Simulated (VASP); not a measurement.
These are PBE GGA with D3 dispersion (zero damping), VASP's PBE PAW potentials (set 64) (plane waves; VASP 6.6.1) values and carry that method's errors.

The input files of a VASP run:

### KPOINTS
```
k-points along high-symmetry lines
15
Line-mode
Reciprocal
  0.000000   0.000000   0.000000 ! GAMMA
  0.500000  -0.500000   0.500000 ! H

  0.500000  -0.500000   0.500000 ! H
  0.000000   0.000000   0.500000 ! N

  0.000000   0.000000   0.500000 ! N
  0.000000   0.000000   0.000000 ! GAMMA

  0.000000   0.000000   0.000000 ! GAMMA
  0.250000   0.250000   0.250000 ! P

  0.250000   0.250000   0.250000 ! P
  0.500000  -0.500000   0.500000 ! H

  0.250000   0.250000   0.250000 ! P
  0.000000   0.000000   0.500000 ! N
```

### POSCAR
```
Mo
1
   -1.5680424475     1.5680424475     1.5680424475
    1.5680424475    -1.5680424475     1.5680424475
    1.5680424475     1.5680424475    -1.5680424475
Mo
1
Direct
  0.0000000000   0.0000000000   0.0000000000
```

### INCAR
```
SYSTEM = Mo
PREC = Accurate
ENCUT = 520
EDIFF = 1E-7
NELM = 100
ALGO = Normal
LREAL = .FALSE.
LASPH = .TRUE.
ISMEAR = 0
SIGMA = 0.05
GGA = PE
IVDW = 11
LMAXMIX = 4
LWAVE = .FALSE.
LCHARG = .FALSE.
LORBIT = 11
ICHARG = 11
```

POTCAR, in this order: Mo_sv (PBE.64 set). Program: vasp_std. Read from the step before: CHGCAR.

Output of the run:

### OSZICAR
```
       N       E                     dE             d eps       ncg     rms          rms(c)
DAV:   1     0.921841660505E+02    0.92184E+02   -0.85039E+03  1996   0.131E+03
DAV:   2    -0.103345766692E+02   -0.10252E+03   -0.98911E+02  2133   0.342E+02
DAV:   3    -0.116857667011E+02   -0.13512E+01   -0.13316E+01  2166   0.388E+01
DAV:   4    -0.116896692116E+02   -0.39025E-02   -0.39018E-02  2221   0.249E+00
DAV:   5    -0.116896923114E+02   -0.23100E-04   -0.23098E-04  2261   0.184E-01
DAV:   6    -0.116896925797E+02   -0.26827E-06   -0.26712E-06  2231   0.181E-02
DAV:   7    -0.116896925817E+02   -0.20405E-08   -0.44826E-08  1935   0.193E-03
   1 F= -.12229149E+02 E0= -.12228937E+02  d E =-.424511E-03
```

**OUTCAR**
```
 val. band max:       13.1596446042   @ k =   0.0000   0.0000   0.3929

 cond. band min:      13.2516642240   @ k =   0.1071  -0.1071   0.1071



 k-point     1 :       0.0000    0.0000    0.0000
  band No.  band energies     occupation
      1     -48.4805      2.00000
      2     -21.7142      2.00000
      3     -21.7142      2.00000
      4     -21.7142      2.00000
      5       5.5324      2.00000
      6      11.4168      2.00000
      7      11.4168      2.00000
      8      11.4168      2.00000
      9      14.4934      0.00000
     10      14.4934      0.00000
     11      27.6652      0.00000

 k-point     2 :       0.0357   -0.0357    0.0357
  band No.  band energies     occupation
      1     -48.4736      2.00000
      2     -21.7416      2.00000
      3     -21.7263      2.00000
      4     -21.7263      2.00000
      5       5.6481      2.00000
      6      11.4087      2.00000
      7      11.4087      2.00000
      8      11.4672      2.00000
      9      14.3367      0.00000
     10      14.5475      0.00000
     11      27.8078      0.00000

 k-point     3 :       0.0714   -0.0714    0.0714
  band No.  band energies     occupation
      1     -48.4535      2.00000
      2     -21.8199      2.00000
      3     -21.7621      2.00000
      4     -21.7621      2.00000
      5       5.9851      2.00000
      6      11.3937      2.00000
      7      11.3937      2.00000
      8      11.6175      2.00000
      9      13.8978      0.00000
     10      14.7048      0.00000
     11      28.1888      0.00000

 k-point     4 :       0.1071   -0.1071    0.1071
  band No.  band energies     occupation
      1     -48.4216      2.00000
      2     -21.9382      2.00000
      3     -21.8200      2.00000
      4     -21.8200      2.00000
      5       6.5125      2.00000
      6      11.3961      2.00000
      7      11.3961      2.00000
      8      11.8648      2.00000
      9      13.2517      0.16567
     10      14.9490      0.00000
...
```

The density is held fixed in this step, so its total energy and stress have no physical meaning.

The "val. band max" and "cond. band min" lines do not show a gap: Mo is a metal, and they only sort the levels at the sampled k-points by occupation. The occupations here come from filling the points of the path, not a regular mesh, so they do not give the true Fermi level.

The crystal is Mo in the bcc structure. It was relaxed first.
